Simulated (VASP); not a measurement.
# WTe2 monolayer: G0W0 gap of a sheet against vacuum, part 2 of 5

How does the G0W0 gap of a single sheet of WTe2 monolayer depend on the vacuum between its repeats?

VASP 6.6.1, plane waves and PAW; the level of theory is named at each step.

So far. Step 2 (Relaxation): At PBE, with these data sets, the largest force is down to 0.0081 eV/Å.

### 3. Ground state

This step: PBE, no spin polarisation; plane waves and PAW (W_sv_GW, Te_GW) (VASP 6.6.1).

The orbitals come from a self-consistent PBE run with a tight EDIFF and a narrow smearing. KPOINTS_OPT adds the bands along a path, which shows whether the mesh holds the band edges.

File INCAR:

```
SYSTEM = Te2W
PREC = Accurate
ENCUT = 340
EDIFF = 1E-08
NELM = 100
ISMEAR = 0
SIGMA = 0.01
LREAL = .FALSE.
ALGO = Normal
GGA = PE
NBANDS = 19
LASPH = .TRUE.
LORBIT = 11
LWAVE = .TRUE.
LCHARG = .FALSE.
KPAR = 8
```

File POSCAR:

```
Te2W
1.0
    3.5500000000      0.0000000000      0.0000000000
   -1.7750000000      3.0743901834      0.0000000000
    0.0000000000      0.0000000000     12.0000000000
W Te
1 2
Direct
    0.3333333333      0.6666666667      0.5000000000
    0.6666666667      0.3333333333      0.6509544716
    0.6666666667      0.3333333333      0.3490455284
```

File KPOINTS:

```
Automatic mesh
0
Gamma
9 9 1
0 0 0
```

File KPOINTS_OPT:

```
Line mode
12
Line-mode
Reciprocal
  0.00000000   0.00000000   0.00000000 GAMMA
  0.50000000   0.00000000   0.00000000 M

  0.50000000   0.00000000   0.00000000 M
  0.33333333   0.33333333   0.00000000 K

  0.33333333   0.33333333   0.00000000 K
  0.00000000   0.00000000   0.00000000 GAMMA

  0.00000000   0.00000000   0.00000000 GAMMA
  0.00000000   0.00000000   0.50000000 A

  0.00000000   0.00000000   0.50000000 A
  0.50000000   0.00000000   0.50000000 L

  0.50000000   0.00000000   0.50000000 L
  0.33333333   0.33333333   0.50000000 H

  0.33333333   0.33333333   0.50000000 H
  0.00000000   0.00000000   0.50000000 A

  0.50000000   0.00000000   0.50000000 L
  0.50000000   0.00000000   0.00000000 M

  0.33333333   0.33333333   0.00000000 K
  0.33333333   0.33333333   0.50000000 H
```

PAW data sets: W_sv_GW and Te_GW (PBE family, release 64).

Command:

```console
$ mpirun -np 8 vasp_std
```

What it wrote:

```text
[banner, memory and clock lines left out]
running    8 mpi-ranks, on    1 nodes
 distrk:  each k-point on    1 cores,    8 groups
 distr:  one band on    1 cores,    1 groups

 POSCAR found type information on POSCAR W Te
 POSCAR found :  2 types and       3 ions
 [... a notice as in an earlier step ...]

 LDA part: xc-table for (Slater+PW92), standard interpolation
 POSCAR, INCAR and KPOINTS ok, starting setup
 FFT: planning ... GRIDC
 FFT: planning ... GRID_SOFT
 FFT: planning ... GRID
 WAVECAR not read
 entering main loop
       N       E                     dE             d eps       ncg     rms          rms(c)
DAV:   1     0.152343792834E+03    0.15234E+03   -0.11207E+04   624   0.824E+02
DAV:   2    -0.133562960739E+02   -0.16570E+03   -0.16280E+03   706   0.238E+02
DAV:   3    -0.231507917316E+02   -0.97945E+01   -0.97078E+01   687   0.559E+01
DAV:   4    -0.233330450045E+02   -0.18225E+00   -0.18163E+00   653   0.837E+00
DAV:   5    -0.233377829186E+02   -0.47379E-02   -0.47371E-02   659   0.138E+00    0.721E+01
DAV:   6    -0.219325297206E+02    0.14053E+01   -0.12528E+01   505   0.148E+01    0.677E+01
DAV:   7    -0.227245976347E+02   -0.79207E+00   -0.14799E+01   546   0.153E+01    0.184E+01
DAV:   8    -0.214921158576E+02    0.12325E+01   -0.53994E+00   559   0.963E+00    0.157E+00
DAV:   9    -0.215146232952E+02   -0.22507E-01   -0.25713E-01   617   0.249E+00    0.193E+00
DAV:  10    -0.215137121975E+02    0.91110E-03   -0.34906E-03   690   0.358E-01    0.122E+00
DAV:  11    -0.215106029910E+02    0.31092E-02   -0.10062E-02   596   0.573E-01    0.118E+00
DAV:  12    -0.215103552059E+02    0.24779E-03   -0.11281E-03   588   0.191E-01    0.593E-02
DAV:  13    -0.215103797060E+02   -0.24500E-04   -0.39224E-04   593   0.830E-02    0.770E-02
DAV:  14    -0.215105346181E+02   -0.15491E-03   -0.33338E-04   561   0.670E-02    0.184E-01
DAV:  15    -0.215105664406E+02   -0.31822E-04   -0.54661E-05   474   0.503E-02    0.779E-02
DAV:  16    -0.215105692606E+02   -0.28200E-05   -0.19058E-05   565   0.187E-02    0.444E-02
DAV:  17    -0.215105696666E+02   -0.40601E-06   -0.42795E-06   597   0.105E-02    0.499E-03
DAV:  18    -0.215105697291E+02   -0.62496E-07   -0.17129E-07   548   0.227E-03    0.541E-03
DAV:  19    -0.215105697916E+02   -0.62495E-07   -0.11686E-07   582   0.194E-03    0.337E-03
DAV:  20    -0.215105697958E+02   -0.42237E-08   -0.11371E-08   429   0.666E-04
   1 F= -.21510570E+02 E0= -.21510570E+02  d E =-.690485E-55
 Start KPOINTS_OPT (optional k-point list driver)
k-point batch [1-12\108]
       N       E                     dE             ncg
DAV:   1    -0.248951773434E+04   -0.67293E+04      632
DAV:   2    -0.449753986247E+04   -0.20080E+04      696
DAV:   3    -0.464103331420E+04   -0.14349E+03      682
DAV:   4    -0.464413621365E+04   -0.31029E+01      625
DAV:   5    -0.464421914482E+04   -0.82931E-01      652
DAV:   6    -0.464422140089E+04   -0.22561E-02      671
DAV:   7    -0.464422142822E+04   -0.27323E-04      660
DAV:   8    -0.464422142916E+04   -0.94820E-06      722
DAV:   9    -0.464422142918E+04   -0.18171E-07      604
DAV:  10    -0.464422142919E+04   -0.30459E-08      513
[...]
k-point batch [97-108\108]
       N       E                     dE             ncg
DAV:   1    -0.275598250005E+04   -0.12126E+05      648
DAV:   2    -0.460533811515E+04   -0.18494E+04      741
DAV:   3    -0.471099282823E+04   -0.10565E+03      631
DAV:   4    -0.471421322733E+04   -0.32204E+01      661
DAV:   5    -0.471430440602E+04   -0.91179E-01      570
DAV:   6    -0.471430871058E+04   -0.43046E-02      743
DAV:   7    -0.471430874776E+04   -0.37183E-04      604
DAV:   8    -0.471430874911E+04   -0.13524E-05      754
DAV:   9    -0.471430874913E+04   -0.20596E-07      521
DAV:  10    -0.471430874914E+04   -0.10350E-08      599
 writing wavefunctions
```

Elapsed: 23 s, on 8 MPI ranks of Intel Xeon Platinum 8559C (Emerald Rapids), shared host; peak memory 1.8 GiB.

Parts of OUTCAR (step 3):

```text
The static configuration has the point symmetry D_3h.

 Found     12 irreducible k-points:

   k-points           NKPTS =     12   k-points in BZ     NKDIM =     12   number of bands    NBANDS=     19

   dimension x,y,z NGX =    24 NGY =   24 NGZ =   72
   dimension x,y,z NGXF=    48 NGYF=   48 NGZF=  144

   ENCUT  =  340.0 eV  24.99 Ry    5.00 a.u.   5.34  5.34 18.04*2*pi/ulx,y,z

   NELECT =      26.0000    total number of electrons

 E-fermi :   2.8025

 k-point     1 :       0.0000    0.0000    0.0000
  band No.  band energies     occupation
    ...
      9       0.8690      2.00000
     10       0.8690      2.00000
     11       1.7808      2.00000
     12       1.7808      2.00000
     13       2.1666      2.00000
     14       5.7570      0.00000
     15       5.7570      0.00000
     16       6.0306      0.00000
     17       6.0306      0.00000
     18       6.2898      0.00000
    ...

 k-point     2 :       0.1111   -0.0000    0.0000
  band No.  band energies     occupation
    ...
      9       0.4612      2.00000
     10       1.0137      2.00000
     11       1.5338      2.00000
     12       1.7774      2.00000
     13       2.1427      2.00000
     14       5.1489      0.00000
     15       5.2379      0.00000
     16       5.6953      0.00000
     17       5.9551      0.00000
     18       6.6491      0.00000
    ...

  Total       -0.4325213     -0.4325213     -0.3690512      0.0000000      0.0000000      0.0000000
  in kB       -5.2911432     -5.2911432     -4.5146976      0.0000000      0.0000000      0.0000000
  external PRESSURE =      -5.0323280 kB  Pullay stress =       0.0000000 kB

  energy-cutoff  :      340.00
  volume of cell :      130.97
      direct lattice vectors                 reciprocal lattice vectors
     3.550000000  0.000000000  0.000000000     0.281690141  0.162633879  0.000000000
    -1.775000000  3.074390183  0.000000000     0.000000000  0.325267757  0.000000000
     0.000000000  0.000000000 12.000000000     0.000000000  0.000000000  0.083333333

 POSITION                                       TOTAL-FORCE (eV/Angst)
 -----------------------------------------------------------------------------------
     -0.00000      2.04959      6.00000         0.000000     -0.000000      0.000000
      1.77500      1.02480      7.81145        -0.000000      0.000000      0.066153
      1.77500      1.02480      4.18855        -0.000000      0.000000     -0.066153
 -----------------------------------------------------------------------------------
    total drift:                                0.000001     -0.000000     -0.000000

  FREE ENERGIE OF THE ION-ELECTRON SYSTEM (eV)
  ---------------------------------------------------
  free  energy   TOTEN  =       -21.5105697958 eV

  energy  without entropy=      -21.5105697958  energy(sigma->0) =      -21.51056980

 total charge
# of ion       s       p       d       f       tot
--------------------------------------------------
    1        2.990   5.996   3.084   0.027  12.096
    2        1.601   2.552   0.124   0.000   4.277
    3        1.601   2.552   0.124   0.000   4.277
--------------------------------------------------
tot          6.192  11.101   3.332   0.027  20.651

[... 2 parts as in an earlier step ...]

[... 7 further parts left out ...]
```

Numbers from this step:

| Quantity | Value |
| --- | --- |
| free energy (TOTEN) | -21.51 eV |
| Fermi energy | 2.803 eV |
| least gap on mesh and path | 1.073 eV |
| least direct gap on mesh and path | 1.073 eV |

The highest empty bands on the path are converged less tightly, to about 0.1 eV. The electronic bands at the labelled points (eV, zero at the valence-band top; v1 is the highest filled band, c1 the lowest empty one):

| point | v4 | v3 | v2 | v1 | c1 | c2 | c3 | c4 |
| --- | --- | --- | --- | --- | --- | --- | --- | --- |
| Γ | -1.82 | -0.91 | -0.91 | -0.53 | 3.06 | 3.06 | 3.34 | 3.34 |
| 0.55 of the way | -1.91 | -1.48 | -1.09 | -0.99 | 1.56 | 2.12 | 2.51 | 3.74 |
| M | -2.46 | -1.80 | -0.98 | -0.54 | 1.73 | 2.05 | 2.91 | 3.43 |
| 0.45 of the way | -2.84 | -2.29 | -1.78 | -0.33 | 1.62 | 2.23 | 2.75 | 3.49 |
| K | -3.19 | -3.19 | -1.88 | 0.00 | 1.07 | 2.08 | 2.84 | 4.23 |
| 0.45 of the way | -2.79 | -1.91 | -1.14 | -0.58 | 1.30 | 1.94 | 2.21 | 3.75 |
| Γ | -1.82 | -0.91 | -0.91 | -0.53 | 3.06 | 3.06 | 3.34 | 3.34 |
| 0.55 of the way | -1.82 | -0.91 | -0.91 | -0.52 | 3.06 | 3.06 | 3.34 | 3.34 |
| A | -1.82 | -0.91 | -0.91 | -0.52 | 3.06 | 3.06 | 3.34 | 3.34 |
| 0.45 of the way | -1.70 | -1.30 | -1.28 | -0.81 | 1.66 | 2.32 | 2.34 | 3.63 |
| L | -2.46 | -1.80 | -0.98 | -0.54 | 1.73 | 2.05 | 2.92 | 3.41 |
| 0.45 of the way | -2.84 | -2.29 | -1.78 | -0.33 | 1.62 | 2.23 | 2.75 | 3.50 |
| H | -3.19 | -3.19 | -1.88 | 0.00 | 1.07 | 2.08 | 2.84 | 4.24 |
| 0.45 of the way | -2.79 | -1.91 | -1.15 | -0.58 | 1.30 | 1.95 | 2.19 | 3.71 |
| A | -1.82 | -0.91 | -0.91 | -0.52 | 3.06 | 3.06 | 3.34 | 3.34 |
| jump to L | -2.46 | -1.80 | -0.98 | -0.54 | 1.73 | 2.05 | 2.92 | 3.41 |
| 0.55 of the way | -2.46 | -1.80 | -0.98 | -0.54 | 1.73 | 2.05 | 2.91 | 3.42 |
| M | -2.46 | -1.80 | -0.98 | -0.54 | 1.73 | 2.05 | 2.91 | 3.43 |
| jump to K | -3.19 | -3.19 | -1.88 | 0.00 | 1.07 | 2.08 | 2.84 | 4.23 |
| 0.45 of the way | -3.19 | -3.19 | -1.88 | 0.00 | 1.07 | 2.08 | 2.84 | 4.24 |
| H | -3.19 | -3.19 | -1.88 | 0.00 | 1.07 | 2.08 | 2.84 | 4.24 |

The cell has a gap of 1.07 eV on mesh and path. Spin-orbit coupling is left out, which can shift or reorder these edges. Forces of up to 0.066 eV/Å remain in these settings.

### 4. Empty bands, box 12 Å

ALGO = Exact makes the empty bands from the converged ground state in one step. LOPTICS writes the k-derivatives of the orbitals (WAVEDER), which give the long-wavelength limit of the screening.

File INCAR:

```
SYSTEM = Te2W
PREC = Accurate
ENCUT = 340
ISMEAR = 0
SIGMA = 0.01
LREAL = .FALSE.
GGA = PE
NBANDS = 256
LASPH = .TRUE.
ALGO = Exact
NELM = 1
LWAVE = .TRUE.
LCHARG = .FALSE.
LOPTICS = .TRUE.
NEDOS = 1000
CSHIFT = 0.1
```

POSCAR is that of step 3.

KPOINTS is that of step 3.

Command:

```console
$ mpirun -np 8 vasp_std
```

What it wrote:

```text
[banner, memory and clock lines left out]
running    8 mpi-ranks, on    1 nodes
 distrk:  each k-point on    8 cores,    1 groups
 distr:  one band on    1 cores,    8 groups

 POSCAR found type information on POSCAR W Te
 POSCAR found :  2 types and       3 ions
 [... a notice as in an earlier step ...]

 LDA part: xc-table for (Slater+PW92), standard interpolation
 found WAVECAR, reading the header
  number of bands has changed, file:    19 present:   256
  trying to continue reading WAVECAR, but it might fail
 POSCAR, INCAR and KPOINTS ok, starting setup
 FFT: planning ... GRIDC
 FFT: planning ... GRID_SOFT
 FFT: planning ... GRID
 reading WAVECAR
 random initialization beyond band           19
 the WAVECAR file was read successfully
 initial charge from wavefunction
 entering main loop
       N       E                     dE             d eps       ncg     rms          rms(c)
DIA:   1    -0.215105698027E+02   -0.21511E+02    0.00000E+00     0   0.000E+00
   1 F= -.21510570E+02 E0= -.21510570E+02  d E =-.169408E-40
 writing wavefunctions
 optical routines
 imaginary and real dielectric function
 recalculating local potential from charge density
 direction            1
 direction            2
 direction            3
```

It took 28 s on 8 MPI ranks; peak memory 2.2 GiB.

Parts of OUTCAR (step 4):

```text
The static configuration has the point symmetry D_3h.

 Found     12 irreducible k-points:

   k-points           NKPTS =     12   k-points in BZ     NKDIM =     12   number of bands    NBANDS=    256

   NELECT =      26.0000    total number of electrons

 E-fermi :   2.7860

 k-point     1 :       0.0000    0.0000    0.0000
  band No.  band energies     occupation
    ...
      9       0.8690      2.00000
     10       0.8690      2.00000
     11       1.7808      2.00000
     12       1.7808      2.00000
     13       2.1666      2.00000
     14       5.7570      0.00000
     15       5.7570      0.00000
     16       6.0306      0.00000
     17       6.0306      0.00000
     18       6.2899      0.00000
    ...

 k-point     2 :       0.1111   -0.0000    0.0000
  band No.  band energies     occupation
    ...
      9       0.4612      2.00000
     10       1.0137      2.00000
     11       1.5338      2.00000
     12       1.7774      2.00000
     13       2.1427      2.00000
     14       5.1489      0.00000
     15       5.2379      0.00000
     16       5.6953      0.00000
     17       5.9551      0.00000
     18       6.6492      0.00000
    ...

  Total       -0.4329846     -0.4329846     -0.3698596      0.0000000     -0.0000000      0.0000000
  in kB       -5.2968103     -5.2968103     -4.5245863      0.0000000     -0.0000000      0.0000000
  external PRESSURE =      -5.0394023 kB  Pullay stress =       0.0000000 kB

 POSITION                                       TOTAL-FORCE (eV/Angst)
 -----------------------------------------------------------------------------------
     -0.00000      2.04959      6.00000        -0.000000     -0.000000      0.000000
      1.77500      1.02480      7.81145         0.000000      0.000000      0.066172
      1.77500      1.02480      4.18855         0.000000      0.000000     -0.066172
 -----------------------------------------------------------------------------------
    total drift:                                0.000001     -0.000000     -0.000000

  FREE ENERGIE OF THE ION-ELECTRON SYSTEM (eV)
  ---------------------------------------------------
  free  energy   TOTEN  =       -21.5105698027 eV

  energy  without entropy=      -21.5105698027  energy(sigma->0) =      -21.51056980

 plasma frequency squared (from intraband transitions) (eV^2)
  --------------------------------------------------------------------------------------
       0.000       0.000       0.000
       0.000       0.000       0.000
       0.000       0.000       0.000

[... 7 parts as in an earlier step ...]

[... 5 further parts left out ...]
```

The gap is read on the k-mesh alone, so it is an upper bound where the band edges lie off the mesh.

This step gave:

- gap on the k-mesh: 1.073 eV
- least direct gap on the k-mesh: 1.073 eV

WAVECAR now holds 256 bands for 26 electrons.

[end of part 2 of 5]

[Lines on the potential files, build, host, timing and source positions are cut from VASP's logs without a mark.]

[Logs are printed without paths, hosts, clocks, repeated set-up lines and the standing remarks that a program may print on its own settings, such as how far it seeks lower states.]

[Hosts, paths, dates, database ids (printed as entryN), source tags and the programs' standing remarks are cut or masked in the printed files.]

[Pressures printed for these runs are not shown converged in the cutoff: they can be off by several GPa and have the wrong sign.]

[In band tables of VASP the shares of atoms and orbitals are scaled to a sum of 1 inside the atoms' spheres.]
